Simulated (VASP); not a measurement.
# Quasiparticle energies of SnSe2 in VASP, part 3 of 4

Wanted: how far GW moves the Kohn-Sham levels of SnSe2. The cell is of the CdI2 type, one of the forms listed for this formula. The start is a cell from a database of measured crystal structures.

VASP 6.6.1, plane waves and PAW; the level of theory is named at each step.

So far, quasiparticle gap on the mesh (eV): step 4 (G0W0, ENCUTGW 100, bands in the sums 176) 1.39; step 6 (G0W0, ENCUTGW 140, bands in the sums 296) 1.42.

## Step 7: Empty bands

This step: PBE; plane waves and PAW (Sn_d_GW, Se_GW) (VASP 6.6.1).

The empty bands are made again, for the run that follows.

INCAR reads:

```
SYSTEM = SnSe2
PREC = Accurate
ENCUT = 330
ISMEAR = 0
SIGMA = 0.01
LREAL = .FALSE.
GGA = PE
NBANDS = 424
ALGO = Exact
NELM = 1
LWAVE = .TRUE.
LCHARG = .FALSE.
LOPTICS = .TRUE.
NEDOS = 1000
CSHIFT = 0.1
```

POSCAR reads:

```
SnSe2
1.0
    3.8110000000      0.0000000000      0.0000000000
   -1.9055000000      3.3004228138      0.0000000000
    0.0000000000      0.0000000000      6.1360000000
Sn Se
1 2
Direct
    0.0000000000      0.0000000000      0.0000000000
    0.3333333333      0.6666666667      0.2490000000
    0.6666666667      0.3333333333      0.7510000000
```

KPOINTS reads:

```
Automatic mesh
0
Gamma
6 6 4
0 0 0
```

The projector-augmented-wave data sets are Sn_d_GW and Se_GW (PBE family, release 64).

Command:

```sh
mpirun -np 8 vasp_std
```

The program printed:

```text
[banner, memory and clock lines left out]
running    8 mpi-ranks, on    1 nodes
[...]
[... a notice as in an earlier step ...]

 LDA part: xc-table for (Slater+PW92), standard interpolation
 found WAVECAR, reading the header
  number of bands has changed, file:    19 present:   424
  trying to continue reading WAVECAR, but it might fail
 POSCAR, INCAR and KPOINTS ok, starting setup
[...]
reading WAVECAR
 random initialization beyond band           19
 the WAVECAR file was read successfully
 initial charge from wavefunction
 entering main loop
       N       E                     dE             d eps       ncg     rms          rms(c)
[... 1 cycle as in an earlier step ...]
   1 F= -.11730641E+02 E0= -.11730641E+02  d E =-.158064E-45
 writing wavefunctions
 optical routines
 imaginary and real dielectric function
 recalculating local potential from charge density
 direction            1
 direction            2
 direction            3
```

Run time: 30 s. Hardware: 8 MPI ranks of Intel Xeon Platinum 8375C at 2.90GHz (Ice Lake), shared host; peak memory 1.8 GiB; 3.6 min of CPU time.

From OUTCAR (step 7):

```text
  Total        2.2783075      2.2783075      2.9388743      0.0000000      0.0000000      0.0000000
  in kB       47.2965042     47.2965042     61.0095354      0.0000000      0.0000000      0.0000000
  external PRESSURE =      51.8675146 kB  Pullay stress =       0.0000000 kB

 POSITION                                       TOTAL-FORCE (eV/Angst)
 -----------------------------------------------------------------------------------
      0.00000      0.00000      0.00000        -0.000000      0.000000      0.000000
     -0.00000      2.20028      1.52786         0.000000     -0.000000      0.791246
      1.90550      1.10014      4.60814        -0.000000      0.000000     -0.791246
 -----------------------------------------------------------------------------------
    total drift:                                0.000000      0.000000      0.000000

[... 3 parts as in an earlier step ...]

[... 2 further parts left out ...]
[key lines of the parts left out:]
E-fermi :   3.4363
```

WAVECAR now holds 424 bands for 26 electrons.

## Step 8: G0W0, ENCUTGW 180, bands in the sums 424

This step: G0W0 on PBE; plane waves and PAW (Sn_d_GW, Se_GW) (VASP 6.6.1).

ENCUTGW rises to 180 eV and the bands with it, to about the number of plane waves under that cutoff.

INCAR reads:

```
SYSTEM = SnSe2
PREC = Accurate
ENCUT = 330
ISMEAR = 0
SIGMA = 0.01
LREAL = .FALSE.
GGA = PE
NBANDS = 424
ALGO = EVGW0
NELMGW = 1
ENCUTGW = 180
NOMEGA = 48
PRECFOCK = Fast
NBANDSGW = 24
LWAVE = .FALSE.
LCHARG = .FALSE.
```

POSCAR is that of step 7.

KPOINTS is that of step 7.

Command:

```sh
mpirun -np 8 vasp_std
```

The program printed:

```text
[banner, memory and clock lines left out]
running    8 mpi-ranks, on    1 nodes
[...]
[... a notice as in an earlier step ...]

|                                                                             |
|           W    W    AA    RRRRR   N    N  II  N    N   GGGG   !!!           |
|           W    W   A  A   R    R  NN   N  II  NN   N  G    G  !!!           |
|           W    W  A    A  R    R  N N  N  II  N N  N  G       !!!           |
|           W WW W  AAAAAA  RRRRR   N  N N  II  N  N N  G  GGG   !            |
|           WW  WW  A    A  R   R   N   NN  II  N   NN  G    G                |
|           W    W  A    A  R    R  N    N  II  N    N   GGGG   !!!           |
|                                                                             |
|     The default for ENCUTGWSOFT is different in this version of VASP.       |
|     please manually set ENCUTGWSOFT =180 in the INCAR file.                 |
|                                                                             |

[...]
total number of BLAS operations      95437.07 Gflops
NQ=  20    0.3333    0.0000    0.5000,
|.........|.........|.........|.........|.........|.........|.........|.........
 performed      70756000 updates of chi_q(r,r)
 total number of BLAS operations     101039.47 Gflops
NQ=  21    0.5000    0.0000    0.5000,
|.........|.........|.........|.........|.........|.........|.........|.........
 performed      73536000 updates of chi_q(r,r)
 total number of BLAS operations     105190.37 Gflops
NQ=  22    0.1667    0.1667    0.5000,
|.........|.........|.........|.........|.........|.........|.........|.........
 performed      77394000 updates of chi_q(r,r)
 total number of BLAS operations     110740.29 Gflops
NQ=  23    0.3333    0.1667    0.5000,
|.........|.........|.........|.........|.........|.........|.........|.........
 performed      81863000 updates of chi_q(r,r)
 total number of BLAS operations     117107.82 Gflops
NQ=  24    0.3333    0.3333    0.5000,
|.........|.........|.........|.........|.........|.........|.........|.........
 performed      84297000 updates of chi_q(r,r)
 total number of BLAS operations     120742.17 Gflops
 resolving degeneracies of screened two electron integrals

 calculate QP shifts <psi_nk| G(iteration)W_0 |psi_nk>: iteration 1
 entering main loop
[key lines of the parts left out:]
E-fermi :   3.7433
```

Wall time 35 min (8 MPI ranks); peak memory 4.7 GiB; 4.6 h of CPU time.

Parts of OUTCAR (step 8):

```text
 QP shifts <psi_nk| G(iteration)W_0 |psi_nk>: iteration 1
 for sc-GW calculations column KS-energies equals QP-energies in previous step
 and V_xc(KS)=  KS-energies - (<T + V_ion + V_H > + <T+V_H+V_ion>^1  + <V_x>^1)
 k-point   1 :       0.0000    0.0000    0.0000
  band No.  KS-energies  QP-energies   sigma(KS)   V_xc(KS)     V^pw_x(r,r')   Z            occupation Imag(sigma)
    ...
     10       2.6387       1.9532     -13.1815     -12.2479     -14.5048       0.7344       2.0000      -0.0112
     11       2.9482       2.3249     -13.1156     -12.2608     -14.3307       0.7292       2.0000       0.0140
     12       2.9482       2.3249     -13.1156     -12.2608     -14.3307       0.7292       2.0000       0.0140
     13       3.3387       2.6532     -13.3160     -12.3831     -14.6599       0.7348       2.0000      -0.0017
     14       4.4173       4.4343     -11.3383     -11.3603      -8.0233       0.7735       0.0000      -0.1564
     15       6.2752       6.3015     -10.0171     -10.0509      -5.9460       0.7811       0.0000      -0.2123
     16       7.9715       8.0698     -10.9099     -11.0389      -6.2768       0.7625       0.0000      -0.2848
     17       7.9715       8.0698     -10.9099     -11.0389      -6.2768       0.7625       0.0000      -0.2848
    ...

[... 1 part as in an earlier step ...]

[... 2 further parts left out ...]
[key lines of the parts left out:]
E-fermi :   3.7433
```

The gap is now 1.447 eV, +25 meV against the GW run before. The mesh misses a band edge: at the starting level the path gave a gap 0.09 eV smaller. Spin-orbit coupling is left out.

## Step 9: Empty bands

This step: PBE; plane waves and PAW (Sn_d_GW, Se_GW) (VASP 6.6.1).

The empty bands are made again, for the run that follows.

INCAR reads:

```
SYSTEM = SnSe2
PREC = Accurate
ENCUT = 330
ISMEAR = 0
SIGMA = 0.01
LREAL = .FALSE.
GGA = PE
NBANDS = 576
ALGO = Exact
NELM = 1
LWAVE = .TRUE.
LCHARG = .FALSE.
LOPTICS = .TRUE.
NEDOS = 1000
CSHIFT = 0.1
```

POSCAR is that of step 8.

KPOINTS is that of step 8.

Command:

```sh
mpirun -np 8 vasp_std
```

The program printed:

```text
[banner, memory and clock lines left out]
running    8 mpi-ranks, on    1 nodes
[...]
[... a notice as in an earlier step ...]

 LDA part: xc-table for (Slater+PW92), standard interpolation
 found WAVECAR, reading the header
  number of bands has changed, file:    19 present:   576
  trying to continue reading WAVECAR, but it might fail
 POSCAR, INCAR and KPOINTS ok, starting setup
[...]
reading WAVECAR
 random initialization beyond band           19
 the WAVECAR file was read successfully
 initial charge from wavefunction
 entering main loop
       N       E                     dE             d eps       ncg     rms          rms(c)
[... 1 cycle as in an earlier step ...]
   1 F= -.11730641E+02 E0= -.11730641E+02  d E =-.152714E-65
 writing wavefunctions
 optical routines
 imaginary and real dielectric function
 recalculating local potential from charge density
 direction            1
 direction            2
 direction            3
```

Elapsed: 16 s, on 8 MPI ranks; peak memory 1.9 GiB.

Parts of OUTCAR (step 9):

```text
  Total        2.2783075      2.2783075      2.9388743      0.0000000      0.0000000      0.0000000
  in kB       47.2965041     47.2965041     61.0095354      0.0000000      0.0000000      0.0000000
  external PRESSURE =      51.8675146 kB  Pullay stress =       0.0000000 kB

 POSITION                                       TOTAL-FORCE (eV/Angst)
 -----------------------------------------------------------------------------------
      0.00000      0.00000      0.00000        -0.000000      0.000000      0.000000
     -0.00000      2.20028      1.52786         0.000000      0.000000      0.791246
      1.90550      1.10014      4.60814        -0.000000      0.000000     -0.791246
 -----------------------------------------------------------------------------------
    total drift:                                0.000000      0.000000      0.000000

[... 3 parts as in an earlier step ...]

[... 2 further parts left out ...]
[key lines of the parts left out:]
E-fermi :   3.4576
```

WAVECAR now holds 576 bands for 26 electrons.

## Step 10: G0W0, ENCUTGW 220, bands in the sums 576

This step: G0W0 on PBE; plane waves and PAW (Sn_d_GW, Se_GW) (VASP 6.6.1).

ENCUTGW rises to 220 eV and the bands with it, to about the number of plane waves under that cutoff.

INCAR reads:

```
SYSTEM = SnSe2
PREC = Accurate
ENCUT = 330
ISMEAR = 0
SIGMA = 0.01
LREAL = .FALSE.
GGA = PE
NBANDS = 576
ALGO = EVGW0
NELMGW = 1
ENCUTGW = 220
NOMEGA = 48
PRECFOCK = Fast
NBANDSGW = 24
LWAVE = .FALSE.
LCHARG = .FALSE.
```

POSCAR is that of step 9.

KPOINTS is that of step 9.

Command:

```sh
mpirun -np 8 vasp_std
```

The program printed:

```text
[banner, memory and clock lines left out]
running    8 mpi-ranks, on    1 nodes
[...]
[... a notice as in an earlier step ...]

|                                                                             |
|           W    W    AA    RRRRR   N    N  II  N    N   GGGG   !!!           |
|           W    W   A  A   R    R  NN   N  II  NN   N  G    G  !!!           |
|           W    W  A    A  R    R  N N  N  II  N N  N  G       !!!           |
|           W WW W  AAAAAA  RRRRR   N  N N  II  N  N N  G  GGG   !            |
|           WW  WW  A    A  R   R   N   NN  II  N   NN  G    G                |
|           W    W  A    A  R    R  N    N  II  N    N   GGGG   !!!           |
|                                                                             |
|     The default for ENCUTGWSOFT is different in this version of VASP.       |
|     please manually set ENCUTGWSOFT =220 in the INCAR file.                 |
|                                                                             |

[...]
total number of BLAS operations     239951.38 Gflops
NQ=  20    0.3333    0.0000    0.5000,
|.........|.........|.........|.........|.........|.........|.........|.........
 performed      96476000 updates of chi_q(r,r)
 total number of BLAS operations     253622.51 Gflops
NQ=  21    0.5000    0.0000    0.5000,
|.........|.........|.........|.........|.........|.........|.........|.........
 performed     100270000 updates of chi_q(r,r)
 total number of BLAS operations     263834.00 Gflops
NQ=  22    0.1667    0.1667    0.5000,
|.........|.........|.........|.........|.........|.........|.........|.........
 performed     105529000 updates of chi_q(r,r)
 total number of BLAS operations     277505.12 Gflops
NQ=  23    0.3333    0.1667    0.5000,
|.........|.........|.........|.........|.........|.........|.........|.........
 performed     111618000 updates of chi_q(r,r)
 total number of BLAS operations     293000.68 Gflops
NQ=  24    0.3333    0.3333    0.5000,
|.........|.........|.........|.........|.........|.........|.........|.........
 performed     114942000 updates of chi_q(r,r)
 total number of BLAS operations     301281.43 Gflops
 resolving degeneracies of screened two electron integrals

 calculate QP shifts <psi_nk| G(iteration)W_0 |psi_nk>: iteration 1
 entering main loop
[key lines of the parts left out:]
E-fermi :   3.7433
```

Elapsed: 61 min, on 8 MPI ranks; peak memory 6.4 GiB; 8.1 h of CPU time.

From OUTCAR (step 10):

```text
 QP shifts <psi_nk| G(iteration)W_0 |psi_nk>: iteration 1
 for sc-GW calculations column KS-energies equals QP-energies in previous step
 and V_xc(KS)=  KS-energies - (<T + V_ion + V_H > + <T+V_H+V_ion>^1  + <V_x>^1)
 k-point   1 :       0.0000    0.0000    0.0000
  band No.  KS-energies  QP-energies   sigma(KS)   V_xc(KS)     V^pw_x(r,r')   Z            occupation Imag(sigma)
    ...
     10       2.6387       1.8985     -13.2564     -12.2479     -14.5048       0.7341       2.0000      -0.0421
     11       2.9482       2.2676     -13.1944     -12.2608     -14.3307       0.7290       2.0000      -0.0349
     12       2.9482       2.2676     -13.1944     -12.2608     -14.3307       0.7290       2.0000      -0.0349
     13       3.3387       2.5933     -13.3981     -12.3831     -14.6599       0.7344       2.0000      -0.0458
     14       4.4173       4.3859     -11.4008     -11.3603      -8.0233       0.7731       0.0000      -0.1857
     15       6.2752       6.2688     -10.0590     -10.0509      -5.9460       0.7812       0.0000      -0.2108
     16       7.9715       8.0382     -10.9512     -11.0389      -6.2768       0.7609       0.0000      -0.2661
     17       7.9715       8.0382     -10.9512     -11.0389      -6.2768       0.7609       0.0000      -0.2661
    ...

[... 1 part as in an earlier step ...]

[... 2 further parts left out ...]
[key lines of the parts left out:]
E-fermi :   3.7433
```

The gap is now 1.469 eV, +22 meV against the GW run before. The mesh misses a band edge: at the starting level the path gave a gap 0.09 eV smaller. Spin-orbit coupling is left out.

(Continued in part 4 of 4.)

[Lines on the potential files, build, host, timing and source positions are cut from VASP's logs without a mark.]

[Logs are printed without paths, hosts, clocks, repeated set-up lines and the standing remarks that a program may print on its own settings, such as how far it seeks lower states.]

[Hosts, paths, dates, database ids (printed as entryN), source tags and the programs' standing remarks are cut or masked in the printed files.]

[Pressures printed for these runs are not shown converged in the cutoff: they can be off by several GPa and have the wrong sign.]

[In band tables of VASP the shares of atoms and orbitals are scaled to a sum of 1 inside the atoms' spheres.]
